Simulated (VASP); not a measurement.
Computed with PBE GGA, VASP's PBE PAW potentials (set 64) (plane waves; VASP).

Input for VASP

KPOINTS:
```
Automatic mesh
0
Gamma
3 3 1
0 0 0
```

### POSCAR
```
Ga in layer 2 of a Ge(100) film
1
    8.1458700000     0.0000000000     0.0000000000
    0.0000000000     8.1458700000     0.0000000000
    0.0000000000     0.0000000000    31.3220000000
Ge Ga H
43 1 16
Direct
  0.0001160864   0.9999974619   0.2703519190
  0.2499909192   0.9999938711   0.3155094067
  0.2500027499   0.2497294200   0.3619354421
  0.0002228369   0.2502613078   0.4079200286
  0.9998487722   0.9999883749   0.4539268717
  0.2500136209   0.0000054668   0.5000536206
  0.2499430966   0.2505983821   0.5461325496
  0.9979820300   0.2477532574   0.5920091603
  0.0053913928   0.0001191566   0.6387819629
  0.2502251523   0.2472298536   0.7300802921
  0.0000841953   0.4999950583   0.2703568538
  0.2499939125   0.5000004429   0.3155764106
  0.2500073140   0.7502469860   0.3619212586
  0.0002297255   0.7497303483   0.4079164317
  0.9996485709   0.5000179240   0.4539280418
  0.2500465438   0.4999894945   0.4998686055
  0.2499417257   0.7494042209   0.5461253318
  0.9981095459   0.7522613344   0.5920390550
  0.0005772747   0.4999472104   0.6381237957
  0.2499822172   0.5003999497   0.6849286998
  0.2502292555   0.7547236410   0.7299482633
  0.4998777874   0.9999974491   0.2703545325
  0.7500048361   0.9999934731   0.3154620526
  0.7499915326   0.2498410644   0.3619333128
  0.4997670553   0.2502639241   0.4079224121
  0.5001478007   0.9999887528   0.4539202892
  0.7499898596   0.0000227482   0.5000042658
  0.7500098460   0.2520699454   0.5457988170
  0.5020665722   0.2481058333   0.5919411879
  0.4970058710   0.0001090289   0.6383209944
  0.7505181482   0.9999826207   0.6835038131
  0.7499539127   0.2490407264   0.7296111922
  0.4999137517   0.4999950613   0.2703582940
  0.7500013359   0.4999981311   0.3155127525
  0.7499916163   0.7501537162   0.3619342198
  0.4997601366   0.7497275865   0.4079188688
  0.5003480641   0.5000175398   0.4539138831
  0.7499564409   0.4999740902   0.4995726549
  0.7500095151   0.7479974399   0.5458183843
  0.5019348461   0.7519031128   0.5919710912
  0.4994334113   0.4999454392   0.6381581430
  0.7500221040   0.5000192803   0.6843309429
  0.7499543318   0.7509492075   0.7296225472
  0.2503406262   0.9998786002   0.6841450670
  0.9999490535   0.1495553200   0.2397896934
  0.9999491587   0.8504400664   0.2397909392
  0.3994661434   0.2533968077   0.7608485686
  0.1006145173   0.2530635005   0.7607637733
  0.9999691614   0.6495984646   0.2397988995
  0.9999684240   0.3503926363   0.2397984613
  0.3990307781   0.7466800880   0.7607472524
  0.1010674057   0.7470047770   0.7606610941
  0.5000493691   0.1495535519   0.2397904280
  0.5000488138   0.8504418327   0.2397916841
  0.8997006780   0.2501657806   0.7601083593
  0.6002619518   0.2501937574   0.7601131138
  0.5000282502   0.6495967624   0.2397992581
  0.5000285130   0.3503943217   0.2397988146
  0.8997571990   0.7498183869   0.7601041283
  0.6002072429   0.7497910118   0.7601088125
```

**INCAR**
```
SYSTEM=Ga in layer 2 of a Ge(100) film
PREC=Normal; ENCUT=450; LREAL=Auto
LASPH=T; SYMPREC=1E-4
EDIFF=1E-6; NELM=100; NELMIN=4
ALGO=Normal; LMAXMIX=4
ISMEAR=0; SIGMA=0.05
GGA=PE
ISPIN=2; MAGMOM=60*0.0167; NUPDOWN=1
LWAVE=F; LCHARG=F; LORBIT=11
LVHAR=T
DIPOL=0.5 0.5 0.5
LDIPOL=T; IDIPOL=3
```

POTCAR, in this order: Ge Ga H (PBE.64 set). Program: vasp_std. Read from the step before: WAVECAR.

Output

OSZICAR:
```
       N       E                     dE             d eps       ncg     rms          rms(c)
DAV:   1    -0.244425275660E+03   -0.24443E+03   -0.46204E-05  2786   0.177E-02    0.546E-03
DAV:   2    -0.244425274445E+03    0.12147E-05   -0.44099E-05  3144   0.250E-02    0.452E-03
DAV:   3    -0.244425271208E+03    0.32379E-05   -0.15231E-05  2704   0.158E-02    0.216E-03
DAV:   4    -0.244425270915E+03    0.29276E-06   -0.62089E-06  2520   0.488E-03
   1 F= -.24442527E+03 E0= -.24442350E+03  d E =-.354768E-02  mag=     1.0000
```

OUTCAR:
```
------------------------ aborting loop because EDIFF is reached ----------------------------------------
  FORCE on cell =-STRESS in cart. coord.  units (eV):
  Direction    XX          YY          ZZ          XY          YZ          ZX
  --------------------------------------------------------------------------------------
  Total       10.3862165      8.1386869     -0.0374866      0.0026632     -0.1196563      0.0699622
  in kB        8.0065149      6.2739419     -0.0288976      0.0020530     -0.0922405      0.0539323
  external PRESSURE =       4.7505197 kB  Pullay stress =       0.0000000 kB
  volume of cell :     2078.38
      direct lattice vectors                 reciprocal lattice vectors
     8.145870000  0.000000000  0.000000000     0.122761596  0.000000000  0.000000000
     0.000000000  8.145870000  0.000000000     0.000000000  0.122761596  0.000000000
     0.000000000  0.000000000 31.322000000     0.000000000  0.000000000  0.031926441
 POSITION                                       TOTAL-FORCE (eV/Angst)
 -----------------------------------------------------------------------------------
      0.00095      8.14585      8.46796        -0.003474     -0.000110      0.043432
      2.03639      8.14582      9.88239         0.000404      0.000966      0.026548
      2.03649      2.03426     11.33654        -0.001601      0.006367     -0.075653
      0.00182      2.03860     12.77687        -0.012258     -0.014321     -0.044785
      8.14464      8.14578     14.21790         0.010348     -0.000100     -0.017710
      2.03658      0.00004     15.66268        -0.000033      0.000298      0.026188
      2.03600      2.04134     17.10596        -0.002793     -0.001557      0.051744
      8.12943      2.01817     18.54291         0.051357      0.049552      0.056865
      0.04392      0.00097     20.00793        -0.208989     -0.007210     -0.112771
      2.03830      2.01390     22.86757        -0.004498     -0.014364     -0.000717
      0.00069      4.07289      8.46812        -0.000456     -0.000164      0.050845
      2.03642      4.07294      9.88448        -0.000192     -0.002119      0.031560
      2.03653      6.11141     11.33610        -0.001800     -0.006577     -0.074160
      0.00187      6.10721     12.77676        -0.011552      0.015600     -0.046314
      8.14301      4.07308     14.21793         0.066460     -0.001454     -0.043355
      2.03685      4.07285     15.65688        -0.002878      0.000169     -0.000749
      2.03599      6.10455     17.10574        -0.002904      0.001263      0.051672
      8.13047      6.12782     18.54385         0.044712     -0.039714      0.056862
      0.00470      4.07250     19.98731         0.009567      0.000953      0.035035
      2.03632      4.07619     21.45334        -0.001527      0.005932      0.115406
      2.03833      6.14788     22.86344        -0.007588     -0.088287      0.005648
      4.07194      8.14585      8.46804         0.002027     -0.000076      0.043299
      6.10944      8.14582      9.88090        -0.001359      0.000287      0.022272
      6.10933      2.03517     11.33648        -0.000444      0.003935     -0.052502
      4.07104      2.03862     12.77695         0.011692     -0.016164     -0.047088
      4.07414      8.14578     14.21769        -0.008237     -0.000087     -0.013402
      6.10932      0.00019     15.66113        -0.002081     -0.000900      0.016844
      6.10948      2.05333     17.09551         0.005435     -0.051491     -0.088020
      4.08977      2.02104     18.54078        -0.042184      0.055516      0.047748
      4.04855      0.00089     19.99349         0.118740     -0.009903      0.017405
      6.11362      8.14573     21.40871        -0.013074      0.001089     -0.078788
      6.10903      2.02865     22.85288         0.002216     -0.025684     -0.103243
      4.07223      4.07289      8.46816        -0.001149     -0.000197      0.050773
      6.10941      4.07292      9.88249        -0.000888     -0.000035      0.024077
      6.10933      6.11065     11.33650        -0.000434     -0.004839     -0.052701
      4.07098      6.10718     12.77683         0.011327      0.017444     -0.048394
      4.07577      4.07308     14.21749        -0.071952     -0.001469     -0.041037
      6.10905      4.07272     15.64761         0.008058      0.007162     -0.057713
      6.10948      6.09309     17.09612         0.005320      0.048240     -0.081845
      4.08870      6.12491     18.54172        -0.039076     -0.051970      0.045480
      4.06832      4.07249     19.98839        -0.006333      0.000753      0.040394
      6.10958      4.07309     21.43461         0.002233     -0.000210     -0.006086
      6.10903      6.11713     22.85324         0.002521      0.023429     -0.098431
      2.03924      8.14488     21.42879         0.100452      0.080621      0.142922
      8.14545      1.21826      7.51069         0.000752      0.046994      0.014322
      8.14546      6.92757      7.51073         0.000751     -0.047270      0.013921
      3.25400      2.06414     23.83130         0.011343      0.087646      0.039965
      0.81959      2.06142     23.82864        -0.007794      0.086419      0.034787
      8.14562      5.29154      7.51098         0.000538      0.043630      0.015360
      8.14561      2.85425      7.51097         0.000592     -0.043527      0.015425
      3.25045      6.08236     23.82813         0.036068     -0.077330      0.049488
      0.82328      6.08500     23.82543        -0.034059     -0.076173      0.045376
      4.07334      1.21824      7.51072        -0.001895      0.046810      0.014445
      4.07333      6.92759      7.51076        -0.001909     -0.047093      0.014050
      7.32884      2.03782     23.80811         0.060661     -0.005219     -0.026472
      4.88966      2.03805     23.80826        -0.062660     -0.007824     -0.025724
      4.07317      5.29153      7.51099        -0.001707      0.043635      0.015462
      4.07317      2.85427      7.51098        -0.001757     -0.043527      0.015521
      7.32931      6.10792     23.80798         0.057990      0.004816     -0.027163
      4.88921      6.10770     23.80813        -0.060033      0.007437     -0.026317
 -----------------------------------------------------------------------------------
    total drift:                                0.036521     -0.001490     -0.455793
  FREE ENERGIE OF THE ION-ELECTRON SYSTEM (eV)
  ---------------------------------------------------
  free  energy   TOTEN  =      -244.4252709148 eV

  energy  without entropy=     -244.4217232342  energy(sigma->0) =     -244.42349707

 total charge

# of ion       s       p       d       tot
------------------------------------------
    1        1.102   1.367   0.081   2.550
    2        1.122   1.232   0.053   2.407
    3        1.129   1.210   0.054   2.393
    4        1.132   1.210   0.054   2.397
    5        1.134   1.206   0.054   2.394
    6        1.134   1.205   0.054   2.393
    7        1.134   1.201   0.053   2.389
    8        1.134   1.201   0.054   2.389
    9        1.138   1.217   0.050   2.405
   10        1.111   1.351   0.075   2.538
   11        1.102   1.366   0.081   2.549
   12        1.122   1.230   0.052   2.405
   13        1.129   1.210   0.054   2.393
   14        1.132   1.210   0.054   2.397
   15        1.133   1.211   0.055   2.399
   16        1.134   1.207   0.054   2.395
   17        1.134   1.201   0.053   2.389
   18        1.134   1.201   0.054   2.388
   19        1.130   1.197   0.052   2.380
   20        1.129   1.206   0.051   2.385
   21        1.112   1.355   0.076   2.543
   22        1.102   1.367   0.081   2.550
   23        1.122   1.230   0.053   2.405
   24        1.129   1.208   0.054   2.391
...
```
(Selected blocks of OUTCAR.)

This is a single-point run, converged in its electronic steps, on a geometry that is not fully relaxed: forces of up to 0.24 eV/Å remain.

The cell is a thin slab with vacuum, built from Ge (diamond).
